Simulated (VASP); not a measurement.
OSZICAR of a VASP run on AsGe63:

OSZICAR:
```
...
RMM:   9    -0.282802248010E+03   -0.14325E-01   -0.34249E-02   329   0.367E-01    0.199E-01
RMM:  10    -0.282807636983E+03   -0.53890E-02   -0.12320E-02   333   0.195E-01    0.556E-02
RMM:  11    -0.282807753639E+03   -0.11666E-03   -0.20020E-03   346   0.737E-02    0.308E-02
RMM:  12    -0.282807816629E+03   -0.62990E-04   -0.45886E-04   330   0.366E-02    0.156E-02
RMM:  13    -0.282807833532E+03   -0.16904E-04   -0.11910E-04   303   0.166E-02    0.474E-03
RMM:  14    -0.282807838448E+03   -0.49154E-05   -0.23509E-05   212   0.763E-03
   1 F= -.28280784E+03 E0= -.28275002E+03  d E =-.282808E+03
       N       E                     dE             d eps       ncg     rms          rms(c)
DAV:   1    -0.282911466579E+03   -0.10363E+00   -0.23622E+00   356   0.263E+00    0.523E-01
RMM:   2    -0.282927742621E+03   -0.16276E-01   -0.20442E-01   322   0.694E-01    0.193E-01
RMM:   3    -0.282931119771E+03   -0.33772E-02   -0.32602E-02   338   0.279E-01    0.116E-01
RMM:   4    -0.282931363088E+03   -0.24332E-03   -0.39424E-03   342   0.101E-01    0.485E-02
RMM:   5    -0.282931431952E+03   -0.68864E-04   -0.75437E-04   343   0.446E-02    0.142E-02
RMM:   6    -0.282931447505E+03   -0.15553E-04   -0.19294E-04   309   0.194E-02    0.761E-03
RMM:   7    -0.282931450130E+03   -0.26246E-05   -0.27388E-05   214   0.825E-03
   2 F= -.28293145E+03 E0= -.28288099E+03  d E =-.123612E+00
       N       E                     dE             d eps       ncg     rms          rms(c)
DAV:   1    -0.282946728810E+03   -0.15281E-01   -0.13790E+00   340   0.200E+00    0.398E-01
RMM:   2    -0.282956125606E+03   -0.93968E-02   -0.11958E-01   322   0.528E-01    0.145E-01
RMM:   3    -0.282958208180E+03   -0.20826E-02   -0.19712E-02   342   0.214E-01    0.834E-02
RMM:   4    -0.282958359510E+03   -0.15133E-03   -0.23638E-03   340   0.778E-02    0.332E-02
RMM:   5    -0.282958406622E+03   -0.47111E-04   -0.45981E-04   336   0.339E-02    0.121E-02
RMM:   6    -0.282958415928E+03   -0.93063E-05   -0.11848E-04   277   0.150E-02    0.607E-03
RMM:   7    -0.282958417034E+03   -0.11061E-05   -0.15829E-05   201   0.628E-03
   3 F= -.28295842E+03 E0= -.28291296E+03  d E =-.150579E+00
       N       E                     dE             d eps       ncg     rms          rms(c)
DAV:   1    -0.282970735535E+03   -0.12320E-01   -0.31468E-01   340   0.102E+00    0.227E-01
RMM:   2    -0.282972443735E+03   -0.17082E-02   -0.25311E-02   322   0.273E-01    0.856E-02
RMM:   3    -0.282972729173E+03   -0.28544E-03   -0.37550E-03   332   0.109E-01    0.362E-02
RMM:   4    -0.282972774467E+03   -0.45294E-04   -0.59535E-04   336   0.413E-02    0.163E-02
RMM:   5    -0.282972785292E+03   -0.10825E-04   -0.11616E-04   290   0.180E-02    0.783E-03
RMM:   6    -0.282972786962E+03   -0.16696E-05   -0.19325E-05   203   0.751E-03
   4 F= -.28297279E+03 E0= -.28293150E+03  d E =-.143699E-01
       N       E                     dE             d eps       ncg     rms          rms(c)
DAV:   1    -0.282975529992E+03   -0.27447E-02   -0.24389E-01   340   0.904E-01    0.195E-01
RMM:   2    -0.282976969570E+03   -0.14396E-02   -0.19768E-02   322   0.241E-01    0.727E-02
RMM:   3    -0.282977221180E+03   -0.25161E-03   -0.29386E-03   332   0.961E-02    0.320E-02
RMM:   4    -0.282977259354E+03   -0.38174E-04   -0.47839E-04   339   0.366E-02    0.143E-02
RMM:   5    -0.282977267917E+03   -0.85626E-05   -0.89862E-05   273   0.158E-02
   5 F= -.28297727E+03 E0= -.28293963E+03  d E =-.188509E-01
       N       E                     dE             d eps       ncg     rms          rms(c)
DAV:   1    -0.282988493977E+03   -0.11235E-01   -0.30027E-01   356   0.102E+00    0.294E-01
RMM:   2    -0.282988830495E+03   -0.33652E-03   -0.19900E-02   322   0.257E-01    0.129E-01
RMM:   3    -0.282988718184E+03    0.11231E-03   -0.30429E-03   326   0.105E-01    0.322E-02
RMM:   4    -0.282988759189E+03   -0.41005E-04   -0.42233E-04   343   0.377E-02    0.183E-02
RMM:   5    -0.282988766742E+03   -0.75520E-05   -0.84644E-05   280   0.171E-02
   6 F= -.28298877E+03 E0= -.28295906E+03  d E =-.114988E-01
       N       E                     dE             d eps       ncg     rms          rms(c)
DAV:   1    -0.282959856103E+03    0.28903E-01   -0.28544E+00   354   0.306E+00    0.626E-01
RMM:   2    -0.282975784657E+03   -0.15929E-01   -0.19037E-01   323   0.777E-01    0.264E-01
RMM:   3    -0.282977797763E+03   -0.20131E-02   -0.25393E-02   327   0.296E-01    0.122E-01
RMM:   4    -0.282978062068E+03   -0.26430E-03   -0.39517E-03   332   0.114E-01    0.431E-02
RMM:   5    -0.282978146279E+03   -0.84211E-04   -0.83938E-04   352   0.493E-02    0.140E-02
RMM:   6    -0.282978161608E+03   -0.15329E-04   -0.14214E-04   295   0.202E-02    0.720E-03
RMM:   7    -0.282978164639E+03   -0.30305E-05   -0.25973E-05   208   0.847E-03
   7 F= -.28297816E+03 E0= -.28296616E+03  d E =-.896722E-03
       N       E                     dE             d eps       ncg     rms          rms(c)
DAV:   1    -0.282986446844E+03   -0.82852E-02   -0.13315E+00   340   0.214E+00    0.426E-01
RMM:   2    -0.282994291637E+03   -0.78448E-02   -0.92961E-02   322   0.541E-01    0.173E-01
RMM:   3    -0.282995446822E+03   -0.11552E-02   -0.12523E-02   328   0.206E-01    0.734E-02
RMM:   4    -0.282995637026E+03   -0.19020E-03   -0.20440E-03   351   0.769E-02    0.315E-02
RMM:   5    -0.282995661909E+03   -0.24883E-04   -0.32317E-04   333   0.325E-02    0.867E-03
RMM:   6    -0.282995669611E+03   -0.77024E-05   -0.73188E-05   246   0.142E-02
   8 F= -.28299567E+03 E0= -.28297321E+03  d E =-.184017E-01
       N       E                     dE             d eps       ncg     rms          rms(c)
DAV:   1    -0.282995920016E+03   -0.25811E-03   -0.10265E-01   340   0.600E-01    0.130E-01
RMM:   2    -0.282996477332E+03   -0.55732E-03   -0.71035E-03   322   0.151E-01    0.567E-02
RMM:   3    -0.282996543151E+03   -0.65819E-04   -0.94935E-04   328   0.576E-02    0.221E-02
RMM:   4    -0.282996557590E+03   -0.14438E-04   -0.14188E-04   322   0.217E-02    0.888E-03
RMM:   5    -0.282996561099E+03   -0.35092E-05   -0.27588E-05   220   0.953E-03
   9 F= -.28299656E+03 E0= -.28297826E+03  d E =-.192932E-01
       N       E                     dE             d eps       ncg     rms          rms(c)
DAV:   1    -0.282999885922E+03   -0.33283E-02   -0.25043E-01   356   0.913E-01    0.187E-01
RMM:   2    -0.283001340241E+03   -0.14543E-02   -0.17540E-02   322   0.236E-01    0.779E-02
RMM:   3    -0.283001511603E+03   -0.17136E-03   -0.22889E-03   326   0.898E-02    0.350E-02
RMM:   4    -0.283001540176E+03   -0.28573E-04   -0.36736E-04   331   0.344E-02    0.130E-02
RMM:   5    -0.283001548025E+03   -0.78490E-05   -0.71277E-05   261   0.146E-02
  10 F= -.28300155E+03 E0= -.28298751E+03  d E =-.498693E-02
       N       E                     dE             d eps       ncg     rms          rms(c)
DAV:   1    -0.283001551193E+03   -0.11017E-04   -0.41687E-05   316   0.110E-02    0.232E-03
RMM:   2    -0.283001551564E+03   -0.37092E-06   -0.34238E-06   170   0.345E-03    0.152E-03
RMM:   3    -0.283001551637E+03   -0.73318E-07   -0.66488E-08    41   0.134E-03    0.814E-04
RMM:   4    -0.283001551681E+03   -0.43853E-07   -0.22718E-08    29   0.140E-03
  11 F= -.28300155E+03 E0= -.28298754E+03  d E =-.499058E-02
       N       E                     dE             d eps       ncg     rms          rms(c)
DAV:   1    -0.283007487325E+03   -0.59357E-02   -0.99370E-02   339   0.588E-01    0.112E-01
RMM:   2    -0.283008141906E+03   -0.65458E-03   -0.77922E-03   322   0.155E-01    0.432E-02
RMM:   3    -0.283008228091E+03   -0.86186E-04   -0.10291E-03   328   0.594E-02    0.209E-02
RMM:   4    -0.283008237439E+03   -0.93472E-05   -0.16800E-04   331   0.226E-02    0.832E-03
RMM:   5    -0.283008240183E+03   -0.27446E-05   -0.31959E-05   228   0.967E-03
  12 F= -.28300824E+03 E0= -.28299339E+03  d E =-.668850E-02
       N       E                     dE             d eps       ncg     rms          rms(c)
DAV:   1    -0.283010243227E+03   -0.20058E-02   -0.15459E-01   354   0.733E-01    0.142E-01
RMM:   2    -0.283011262572E+03   -0.10193E-02   -0.12116E-02   322   0.194E-01    0.556E-02
RMM:   3    -0.283011390477E+03   -0.12791E-03   -0.16080E-03   328   0.745E-02    0.266E-02
RMM:   4    -0.283011404699E+03   -0.14222E-04   -0.26117E-04   328   0.285E-02    0.106E-02
RMM:   5    -0.283011409736E+03   -0.50364E-05   -0.54592E-05   244   0.123E-02
  13 F= -.28301141E+03 E0= -.28299541E+03  d E =-.985805E-02
       N       E                     dE             d eps       ncg     rms          rms(c)
DAV:   1    -0.283011421011E+03   -0.16312E-04   -0.64110E-04   380   0.470E-02    0.954E-03
RMM:   2    -0.283011425633E+03   -0.46225E-05   -0.56125E-05   264   0.134E-02    0.374E-03
RMM:   3    -0.283011426268E+03   -0.63431E-06   -0.85754E-06   175   0.535E-03    0.203E-03
RMM:   4    -0.283011426255E+03    0.12556E-07   -0.57758E-07    69   0.194E-03
  14 F= -.28301143E+03 E0= -.28299535E+03  d E =-.987457E-02
       N       E                     dE             d eps       ncg     rms          rms(c)
DAV:   1    -0.283012228309E+03   -0.80204E-03   -0.17161E-02   338   0.247E-01    0.486E-02
RMM:   2    -0.283012333636E+03   -0.10533E-03   -0.12626E-03   322   0.635E-02    0.196E-02
RMM:   3    -0.283012348513E+03   -0.14877E-04   -0.17317E-04   327   0.244E-02    0.918E-03
RMM:   4    -0.283012350521E+03   -0.20082E-05   -0.25517E-05   213   0.926E-03
  15 F= -.28301235E+03 E0= -.28299673E+03  d E =-.924266E-03
```

Question: Which electronic solver shows in the log?

Answer: It is blocked Davidson (DAV) at the start of each ionic step and then RMM-DIIS (RMM). The INCAR had ALGO = Fast.

Question: Can the final energy be trusted as converged?

Answer: The run converged. It stopped with EDIFF = 1E-5, NELM = 100, NSW = 60 and EDIFFG = -0.03 after 15 ionic steps (PBE GGA, plane waves, VASP's PBE PAW potentials (set 64)). The cell is charged, with a uniform compensating background. The supercell is sampled at Γ alone, which is coarse: total energies, pressure and levels can be off, energies of defects by several tenths of an eV.

The cell is a supercell with a defect, built from Ge (diamond): As_Ge, charge +1. The run is not spin-polarised, so no state with unpaired spins was tried.
